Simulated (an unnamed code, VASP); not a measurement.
# Two plane-wave programs on PtCl4

File INCAR:

```
ALGO = Fast
EDIFF = 1E-6
EDIFFG = -0.04
ENCUT = 600
GGA = PE
IBRION = 2
ISIF = 3
ISMEAR = 0
LASPH = True
LCHARG = False
LREAL = False
LWAVE = False
NELM = 100
NSW = 90
PREC = Accurate
SIGMA = 0.1
```

File KPOINTS:

```
k-points
0
Gamma
  4 4 4
```

The input POSCAR:

```
PtCl4
1.0
    5.9175195200      0.0000000000      0.0000000000
    0.0000000000      5.9175195200      0.0000000000
    0.0000000000      0.0000000000      5.9175195200
Pt Cl
1 4
Direct
    0.5000000000      0.5000000000      0.5000000000
    0.0000000000      0.0000000000      0.0000000000
    0.5000000000      0.0000000000      0.0000000000
    0.0000000000      0.5000000000      0.0000000000
    0.0000000000      0.0000000000      0.5000000000
```

Input for the unnamed code:

```yaml
crystal:
  lattice:
    - [5.91751952, 0.0, 0.0]
    - [0.0, 5.91751952, 0.0]
    - [0.0, 0.0, 5.91751952]
  atoms:
    - { symbol: Pt, position: [0.5, 0.5, 0.5] }
    - { symbol: Cl, position: [0.0, 0.0, 0.0] }
    - { symbol: Cl, position: [0.5, 0.0, 0.0] }
    - { symbol: Cl, position: [0.0, 0.5, 0.0] }
    - { symbol: Cl, position: [0.0, 0.0, 0.5] }
basis:
  ecutwfc: 420
kpoints:
  mp_grid: { grid: [4, 4, 4] }
hamiltonian:
  xc: pbe
scf:
  occupations: { method: gaussian, width: 0.1 }
  lower_state_search: "off"
output:
  forces: true
  stress: true
  eigenvalues: true
relax:
  adjacent_minimum: "off"
  f_tol: 0.04
  max_steps: 70
  cell: { stress_tol: 0.4 }
```

Alike in both runs: task relaxation of cell and atoms; functional PBE; k mesh 4 × 4 × 4; occupations gaussian, width 0.1 eV; no spin polarisation.

|  | VASP | unnamed code |
| --- | --- | --- |
| version | VASP 6.6.1 | unnamed code |
| potentials or method | VASP PAW PBE potentials, release 64 (Pt, Cl) | scalar-relativistic, plane waves, PAW |
| plane-wave cutoff (eV) | 600 | 420 |
| valence electrons in the cell | 38 | 46 |

```tsv
	VASP	unnamed code	unnamed code less VASP
gap on the k mesh at the Fermi level, each at its own relaxed structure (eV)	none	none	-
relaxed volume (Å³/atom)	25.22	24.97	-0.246
relaxed cell length with the largest relative difference (Å)	5.015	4.998	-0.0164
energy change over the relaxation (meV/atom)	-328	-326	+1.4
```

A gap of «none» marks a metal or a gap that the smearing closes. The two sets of potentials don't hold the same shells in valence.

Caveats: the volume moved by over 15 %. Spin-orbit coupling is left out, which matters for the levels of Pt.

How long it took:

- unnamed code: 31 s of wall time on 1 thread of an Arm Neoverse V1, started by `dft run input.yaml --threads 1 --pin off --max-ram 2048MiB --backend cpu --events-out ev --progress --plain --runs-dir out`.

Each run was timed once on a shared host, so it is rough. The unnamed code's time covers its whole relaxation, of 7 steps. The unnamed code was a development build.
